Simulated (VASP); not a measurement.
SnSO: single point with PBE+D3(BJ)

Slab: SnSO, a slab with vacuum.

```
CELL_PARAMETERS angstrom
3.44003 0.00000 0.00000
-1.72001 2.97915 0.00000
0.00000 0.00000 32.00000
ATOMIC_POSITIONS crystal
Sn 0.00000 0.00000 0.50615
O 0.33333 0.66667 0.53586
S 0.66667 0.33333 0.45799
```

The cell was built by a generator and needn't be a form met in nature.

```
Program             : VASP 6.6.1
Task                : single point
Functional          : PBE
Dispersion          : D3(BJ)
Potentials or basis : VASP PAW PBE potentials, release 64 (Sn_d, O, S)
Cutoff              : 520 eV
k mesh              : 9 × 9 × 1
Occupations         : gaussian, width 0.02 eV
Spin                : no spin polarisation
```

* Largest force: 0.068 eV/Å
* Band gap on the k mesh: 0.81 eV, direct
* Dispersion energy per atom: -0.177 eV

Forces on the atoms (eV/Å):
```
Sn   0.000  0.000 -0.068
O    0.000  0.000  0.043
S    0.000  0.000  0.025
```

Levels at points of the mesh, in eV from the valence-band top:
```
           k point  band 11  band 12  band 13  band 14  band 15  band 16
(0.00, 0.00, 0.00)    -1.71     0.00     0.00     0.81     4.67     5.88
```

Run time: 2 min on 1 thread of Intel(R) Xeon(R) Platinum 8488C (Sapphire Rapids), with other jobs on the host, peak memory 0.48 GiB.

Caveat: spin-orbit coupling is left out, which moves the levels of the heavy elements.
